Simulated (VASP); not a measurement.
Computed with PBE GGA, VASP's PBE PAW potentials (set 64) (plane waves; VASP).

VASP input:

File KPOINTS:
```
Automatic
0
Gamma
 7 7 7
```

**INCAR**
```
NELM  =  100
LMAXMIX  =  4   ! l cut-off of mixed one-centre charges
ENCUT  =  500
EDIFF  =  1E-6
ISMEAR  =  0
EDIFFG  =  -0.02   ! ionic stop
ALGO  =  Normal   ! blocked Davidson
NSW  =  40   ! most ionic steps
LCHARG  =  .FALSE.
SYSTEM  =  SrTe
GGA  =  PE   ! PBE
SIGMA  =  0.05   ! width (eV)
LASPH  =  .TRUE.
IBRION  =  2   ! conjugate gradients
LREAL  =  .FALSE.
LWAVE  =  .FALSE.
PSTRESS  =  200
PREC  =  Accurate
ISIF  =  3   ! ions, shape and volume
```

POSCAR:
```
SrTe
1
    0.0000000000     3.1441316367     3.1441316367
    3.1441316367     0.0000000000     3.1441316367
    3.1441316367     3.1441316367     0.0000000000
Sr Te
1 1
Direct
  0.0000000000   0.0000000000   0.0000000000
  0.5000000000   0.5000000000   0.5000000000
```

POTCAR, in this order: Sr_sv Te (PBE.64 set). Program: vasp_std.

Output

OUTCAR:
```
 ion  position               nearest neighbor table
   1  0.000  0.000  0.000-   2 3.14   2 3.14   2 3.14   2 3.14   2 3.14   2 3.14
   2  0.500  0.500  0.500-   1 3.14   1 3.14   1 3.14   1 3.14   1 3.14   1 3.14
  LATTYP: Found a face centered cubic cell.
 ALAT       =     6.2882632734
 Subroutine PRICEL returns:
 Original cell was already a primitive cell.
 Subroutine GETGRP returns: Found 48 space group operations
The static configuration has the point symmetry O_h .
The dynamic configuration has the point symmetry O_h .
 Subroutine INISYM returns: Found 48 space group operations
 Subroutine IBZKPT returns following result:
 Found     20 irreducible k-points:

 Following reciprocal coordinates:
            Coordinates               Weight
  0.000000  0.000000  0.000000      1.000000
  0.142857  0.000000  0.000000      8.000000
  0.285714  0.000000  0.000000      8.000000
  0.428571  0.000000  0.000000      8.000000
  0.142857  0.142857  0.000000      6.000000
  0.285714  0.142857  0.000000     24.000000
  0.428571  0.142857  0.000000     24.000000
 -0.428571  0.142857  0.000000     24.000000
 -0.285714  0.142857  0.000000     24.000000
 -0.142857  0.142857  0.000000     12.000000
  0.285714  0.285714  0.000000      6.000000
  0.428571  0.285714  0.000000     24.000000
 -0.428571  0.285714  0.000000     24.000000
 -0.285714  0.285714  0.000000     12.000000
  0.428571  0.428571  0.000000      6.000000
 -0.428571  0.428571  0.000000     12.000000
  0.428571  0.285714  0.142857     24.000000
 -0.428571  0.285714  0.142857     48.000000
 -0.428571  0.428571  0.142857     24.000000
 -0.285714  0.428571  0.142857     24.000000
   k-points           NKPTS =     20   k-points in BZ     NKDIM =     20   number of bands    NBANDS=     12
   number of dos      NEDOS =    301   number of ions     NIONS =      2
   total plane-waves  NPLWV =  32768
   dimension x,y,z NGX =    32 NGY =   32 NGZ =   32
...
```

File OSZICAR:
```
       N       E                     dE             d eps       ncg     rms          rms(c)
DAV:   1     0.736440838044E+02    0.73644E+02   -0.72801E+03   480   0.116E+03
DAV:   2    -0.376372675293E+01   -0.77408E+02   -0.72418E+02   552   0.207E+02
DAV:   3    -0.778124175398E+01   -0.40175E+01   -0.39874E+01   684   0.443E+01
DAV:   4    -0.797421221282E+01   -0.19297E+00   -0.19282E+00   712   0.906E+00
DAV:   5    -0.797661793267E+01   -0.24057E-02   -0.24056E-02   648   0.101E+00    0.216E+01
DAV:   6    -0.790713947017E+01    0.69478E-01   -0.11576E-01   580   0.231E+00    0.129E+01
DAV:   7    -0.790697871085E+01    0.16076E-03   -0.14377E-01   636   0.294E+00    0.743E-01
DAV:   8    -0.790639736731E+01    0.58134E-03   -0.15834E-02   576   0.712E-01    0.271E-01
DAV:   9    -0.790661272677E+01   -0.21536E-03   -0.65137E-04   608   0.211E-01    0.984E-02
DAV:  10    -0.790670153708E+01   -0.88810E-04   -0.74055E-05   584   0.619E-02    0.242E-02
DAV:  11    -0.790671757235E+01   -0.16035E-04   -0.20083E-05   600   0.343E-02    0.947E-03
DAV:  12    -0.790671731593E+01    0.25642E-06   -0.44968E-07   460   0.462E-03
   1 F= -.14689869E+00 E0= -.14689869E+00  d E =-.146899E+00
       N       E                     dE             d eps       ncg     rms          rms(c)
DAV:   1    -0.124688369137E+02   -0.45621E+01   -0.17028E+02   528   0.106E+02    0.497E+01
DAV:   2    -0.693971893622E+01    0.55291E+01   -0.81075E+00   532   0.289E+01    0.108E+01
DAV:   3    -0.542513188071E+01    0.15146E+01   -0.50818E+00   800   0.148E+01    0.466E+00
DAV:   4    -0.545097451532E+01   -0.25843E-01   -0.36364E-01   820   0.387E+00    0.369E+00
DAV:   5    -0.552107219024E+01   -0.70098E-01   -0.21160E-01   776   0.250E+00    0.659E-01
DAV:   6    -0.552292525711E+01   -0.18531E-02   -0.54960E-03   640   0.689E-01    0.584E-01
DAV:   7    -0.552276424151E+01    0.16102E-03   -0.30954E-04   644   0.151E-01    0.188E-01
DAV:   8    -0.552272234574E+01    0.41896E-04   -0.10945E-04   856   0.746E-02    0.157E-02
DAV:   9    -0.552272273021E+01   -0.38447E-06   -0.36092E-06   584   0.196E-02
   2 F= 0.24373132E+00 E0= 0.24397805E+00  d E =0.390630E+00
       N       E                     dE             d eps       ncg     rms          rms(c)
DAV:   1    -0.926879327185E+01   -0.37461E+01   -0.54327E+01   500   0.623E+01    0.232E+01
DAV:   2    -0.813920412946E+01    0.11296E+01   -0.62935E+00   720   0.174E+01    0.121E+01
DAV:   3    -0.752300113417E+01    0.61620E+00   -0.65294E-01   820   0.546E+00    0.119E+01
DAV:   4    -0.733409876577E+01    0.18890E+00   -0.49746E-01   760   0.423E+00    0.629E+00
DAV:   5    -0.732507050410E+01    0.90283E-02   -0.29041E-01   792   0.324E+00    0.553E-01
DAV:   6    -0.732660750623E+01   -0.15370E-02   -0.53039E-03   540   0.603E-01    0.350E-01
DAV:   7    -0.732723207608E+01   -0.62457E-03   -0.16405E-03   760   0.279E-01    0.662E-02
DAV:   8    -0.732722355830E+01    0.85178E-05   -0.17178E-05   572   0.396E-02    0.436E-02
DAV:   9    -0.732722088405E+01    0.26742E-05   -0.17049E-05   716   0.178E-02    0.515E-03
DAV:  10    -0.732722098053E+01   -0.96477E-07   -0.68380E-07   348   0.827E-03
   3 F= -.37982079E+00 E0= -.37982079E+00  d E =-.232922E+00
       N       E                     dE             d eps       ncg     rms          rms(c)
DAV:   1    -0.729235713238E+01    0.34864E-01   -0.50220E-02   520   0.183E+00    0.414E-01
DAV:   2    -0.729102116679E+01    0.13360E-02   -0.42971E-03   576   0.566E-01    0.255E-01
DAV:   3    -0.729043096464E+01    0.59020E-03   -0.10792E-03   804   0.234E-01    0.171E-01
DAV:   4    -0.729041771846E+01    0.13246E-04   -0.18608E-04   816   0.843E-02    0.818E-02
DAV:   5    -0.729044034055E+01   -0.22622E-04   -0.88404E-05   796   0.523E-02    0.908E-03
DAV:   6    -0.729044176719E+01   -0.14266E-05   -0.17171E-06   508   0.115E-02    0.554E-03
DAV:   7    -0.729044193443E+01   -0.16724E-06   -0.13230E-07   308   0.410E-03
   4 F= -.38049747E+00 E0= -.38049747E+00  d E =-.233599E+00
```

**OUTCAR**
```
------------------------ aborting loop because EDIFF is reached ----------------------------------------
  FORCE on cell =-STRESS in cart. coord.  units (eV):
  Direction    XX          YY          ZZ          XY          YZ          ZX
  --------------------------------------------------------------------------------------
  Total        6.8829276      6.8829276      6.8829276      0.0000000      0.0000000     -0.0000000
  in kB      199.2180280    199.2180280    199.2180280      0.0000000      0.0000000     -0.0000000
  external PRESSURE =      -0.7819720 kB  Pullay stress =     200.0000000 kB
  volume of cell :       55.35
      direct lattice vectors                 reciprocal lattice vectors
     0.000000000  3.024881618  3.024881618    -0.165295725  0.165295725  0.165295725
     3.024881618  0.000000000  3.024881618     0.165295725 -0.165295725  0.165295725
     3.024881618  3.024881618  0.000000000     0.165295725  0.165295725 -0.165295725
 POSITION                                       TOTAL-FORCE (eV/Angst)
 -----------------------------------------------------------------------------------
      6.04976      6.04976      6.04976         0.000000      0.000000      0.000000
      3.02488      3.02488      3.02488        -0.000000      0.000000     -0.000000
 -----------------------------------------------------------------------------------
    total drift:                                0.000000     -0.000000      0.000000
  FREE ENERGIE OF THE ION-ELECTRON SYSTEM (eV)
  ---------------------------------------------------
  free  energy   TOTEN  =        -7.2904419344 eV

  energy  without entropy=       -7.2904419344  energy(sigma->0) =       -7.29044193
  enthalpy is  TOTEN    =        -0.3804974667 eV   P V=        6.9099444677

 reached required accuracy - stopping structural energy minimisation
```
(Selected blocks of OUTCAR.)

File CONTCAR:
```
SrTe
   1.00000000000000
     0.0000000000000000    3.0248816179977194    3.0248816179977194
     3.0248816179977194    0.0000000000000000    3.0248816179977194
     3.0248816179977194    3.0248816179977194    0.0000000000000000
  Sr              Te
     1     1
Direct
     1.0000000000000000    1.0000000000000000    1.0000000000000000
     0.5000000000000000    0.5000000000000000    0.5000000000000000
```

OUTCAR:
```
 val. band max:        5.3398123689   @ k =   0.0000   0.0000   0.0000

 cond. band min:       6.0645223297   @ k =   0.4286   0.4286   0.0000


 Fermi energy:         5.6527663701

 k-point     1 :       0.0000    0.0000    0.0000
  band No.  band energies     occupation
      1     -28.8197      2.00000
      2     -10.9136      2.00000
      3     -10.9136      2.00000
      4     -10.9136      2.00000
      5      -5.7697      2.00000
      6       5.3398      2.00000
      7       5.3398      2.00000
      8       5.3398      2.00000
      9       8.0953      0.00000
     10       8.0953      0.00000
     11       8.0953      0.00000
     12       9.1121      0.00000

 k-point     2 :       0.1429    0.0000    0.0000
  band No.  band energies     occupation
      1     -28.8155      2.00000
      2     -11.0176      2.00000
      3     -10.9154      2.00000
      4     -10.9154      2.00000
      5      -5.5153      2.00000
      6       4.2035      2.00000
      7       4.7917      2.00000
      8       4.7917      2.00000
      9       8.2364      0.00000
     10       8.4661      0.00000
     11       8.4661      0.00000
     12       9.9948      0.00000

 k-point     3 :       0.2857    0.0000    0.0000
  band No.  band energies     occupation
      1     -28.8061      2.00000
      2     -11.2297      2.00000
      3     -10.9194      2.00000
      4     -10.9194      2.00000
      5      -4.9138      2.00000
      6       2.5412      2.00000
      7       3.9813      2.00000
      8       3.9813      2.00000
      9       8.4907      0.00000
     10       9.3707      0.00000
     11       9.3707      0.00000
     12      11.8938      0.00000

 k-point     4 :       0.4286    0.0000    0.0000
  band No.  band energies     occupation
      1     -28.7985      2.00000
      2     -11.3829      2.00000
      3     -10.9224      2.00000
      4     -10.9224      2.00000
      5      -4.3692      2.00000
      6       1.4542      2.00000
...
```

Energy and stress use the plane-wave basis of the starting cell. Unless said otherwise, spin-orbit coupling is left out, though it shifts the bands of the heavy elements here.

The compound is SrTe in the rock salt structure. This run relaxes it under an external pressure of 20 GPa. Symmetry was kept, so distortions that lower it aren't found.
